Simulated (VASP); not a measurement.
Computed with PBE GGA, VASP's PBE PAW potentials (set 64) (plane waves; VASP).

A VASP calculation is set up with these files.

### POSCAR
```
LaScO3
16.241790
  0.3581426678   0.0000000000   0.0000000000
  0.0000000000   0.5000000000   0.0000000000
  0.0000000000   0.0000000000   0.3508317741
La Sc O
4 4 12
direct
  0.9553800000   0.2500000000   0.0114600000
  0.0446200000   0.7500000000   0.9885400000
  0.5446200000   0.7500000000   0.5114600000
  0.4553800000   0.2500000000   0.4885400000
  0.5000000000   0.0000000000   0.0000000000
  0.0000000000   0.0000000000   0.5000000000
  0.0000000000   0.5000000000   0.5000000000
  0.5000000000   0.5000000000   0.0000000000
  0.5337700000   0.2500000000   0.8994800000
  0.4662300000   0.7500000000   0.1005200000
  0.9662300000   0.7500000000   0.3994800000
  0.0337700000   0.2500000000   0.6005200000
  0.2962800000   0.9464800000   0.7036200000
  0.7037200000   0.0535200000   0.2963800000
  0.2037200000   0.0535200000   0.2036200000
  0.7962800000   0.9464800000   0.7963800000
  0.7962800000   0.5535200000   0.7963800000
  0.2037200000   0.4464800000   0.2036200000
  0.7037200000   0.4464800000   0.2963800000
  0.2962800000   0.5535200000   0.7036200000
```

**INCAR**
```
! general
SYSTEM  = LaScO3
PREC    = Accurate
ENCUT   = 400
LREAL   = Auto
LASPH   = T

! electronic loop
EDIFF   = 1E-03
NELM    = 100
ALGO    = Normal
LMAXMIX = 6

! smearing
ISMEAR  = 0
SIGMA   = 0.01

! functional
GGA     = PE

! ions
ISIF    = 2

! output
LWAVE   = F
LCHARG  = F
```

KPOINTS:
```
K-points
0
Gamma
 5 4 5
0 0 0
```

POTCAR, in this order: La Sc_sv O (PBE.64 set). Program: vasp_std.

Output

File OSZICAR:
```
       N       E                     dE             d eps       ncg     rms          rms(c)
DAV:   1     0.278068765871E+04    0.27807E+04   -0.52686E+04  5248   0.204E+03
DAV:   2     0.778936889974E+03   -0.20018E+04   -0.18970E+04  6640   0.681E+02
DAV:   3     0.115179513995E+03   -0.66376E+03   -0.62973E+03  8400   0.367E+02
DAV:   4    -0.142958972114E+03   -0.25814E+03   -0.24776E+03  8560   0.178E+02
DAV:   5    -0.201932008406E+03   -0.58973E+02   -0.58643E+02  9944   0.770E+01    0.377E+01
DAV:   6    -0.173189824730E+03    0.28742E+02   -0.17180E+02  8520   0.621E+01    0.153E+01
DAV:   7    -0.175078543786E+03   -0.18887E+01   -0.25206E+01 10128   0.291E+01    0.854E+00
DAV:   8    -0.175286448081E+03   -0.20790E+00   -0.81550E+00 10200   0.124E+01    0.463E+00
DAV:   9    -0.174919598288E+03    0.36685E+00   -0.37339E+00  9032   0.862E+00    0.741E-01
DAV:  10    -0.174941035357E+03   -0.21437E-01   -0.44273E-01  9800   0.398E+00    0.867E-01
DAV:  11    -0.174944576368E+03   -0.35410E-02   -0.61900E-02 10264   0.144E+00    0.493E-01
DAV:  12    -0.174943032381E+03    0.15440E-02   -0.26556E-02  9424   0.769E-01    0.226E-01
DAV:  13    -0.174943005344E+03    0.27036E-04   -0.23501E-03  4600   0.429E-01
   1 F= -.17494301E+03 E0= -.17494301E+03  d E =-.881566E-13
```

File OUTCAR:
```
------------------------ aborting loop because EDIFF is reached ----------------------------------------
  FORCE on cell =-STRESS in cart. coord.  units (eV):
  Direction    XX          YY          ZZ          XY          YZ          ZX
  --------------------------------------------------------------------------------------
  Total       -5.2289472     -5.2037235     -5.8438661      0.0000000      0.0000000      0.0000000
  in kB      -31.1241986    -30.9740601    -34.7843731      0.0000000      0.0000000      0.0000000
  external PRESSURE =     -32.2942106 kB  Pullay stress =       0.0000000 kB
  volume of cell :      269.17
      direct lattice vectors                 reciprocal lattice vectors
     5.816878000  0.000000000  0.000000000     0.171913525  0.000000000  0.000000000
     0.000000000  8.120895000  0.000000000     0.000000000  0.123139137  0.000000000
     0.000000000  0.000000000  5.698136000     0.000000000  0.000000000  0.175495987
  FREE ENERGIE OF THE ION-ELECTRON SYSTEM (eV)
  ---------------------------------------------------
  free  energy   TOTEN  =      -174.9430053441 eV

  energy  without entropy=     -174.9430053441  energy(sigma->0) =     -174.94300534
```
(Selected blocks of OUTCAR.)

OUTCAR:
```
 val. band max:        4.9820410724   @ k =   0.0000   0.0000   0.0000

 cond. band min:       8.9137827720   @ k =   0.0000   0.0000   0.0000


 Fermi energy:         5.0270710140

 k-point     1 :       0.0000    0.0000    0.0000
  band No.  band energies     occupation
      1     -41.8917      2.00000
      2     -41.8890      2.00000
      3     -41.8867      2.00000
      4     -41.8841      2.00000
      5     -24.9131      2.00000
      6     -24.8847      2.00000
      7     -24.8266      2.00000
      8     -24.7975      2.00000
      9     -20.7363      2.00000
     10     -20.7052      2.00000
     11     -20.7050      2.00000
     12     -20.7025      2.00000
     13     -20.6991      2.00000
     14     -20.6777      2.00000
     15     -20.6015      2.00000
     16     -20.5796      2.00000
     17     -20.5787      2.00000
     18     -20.5762      2.00000
     19     -20.5707      2.00000
     20     -20.5615      2.00000
     21     -11.9393      2.00000
     22     -11.5342      2.00000
     23     -11.5263      2.00000
     24     -11.4812      2.00000
     25     -11.3239      2.00000
     26     -11.2095      2.00000
     27     -10.9996      2.00000
     28     -10.9951      2.00000
     29     -10.7412      2.00000
     30     -10.7198      2.00000
     31     -10.3924      2.00000
     32     -10.3716      2.00000
     33      -8.6558      2.00000
     34      -8.6434      2.00000
     35      -8.5598      2.00000
     36      -8.5404      2.00000
     37      -8.5006      2.00000
     38      -8.2554      2.00000
     39      -8.1335      2.00000
     40      -7.9196      2.00000
     41      -7.8395      2.00000
     42      -7.5956      2.00000
     43      -7.5651      2.00000
     44      -7.2918      2.00000
     45       1.6158      2.00000
     46       1.8658      2.00000
     47       1.8909      2.00000
     48       1.9151      2.00000
     49       2.3902      2.00000
     50       2.5139      2.00000
     51       2.5772      2.00000
...
```

At this cut-off the stress carries a Pulay error, which pulls relaxed volumes low.

The structure comes from a computed database's LaScO3 entry; how it stands against other phases isn't given here. The cell was not relaxed at this level. The run is one of a series of settings (EDIFF = 1E-03 against the base run), some of them coarse on purpose.
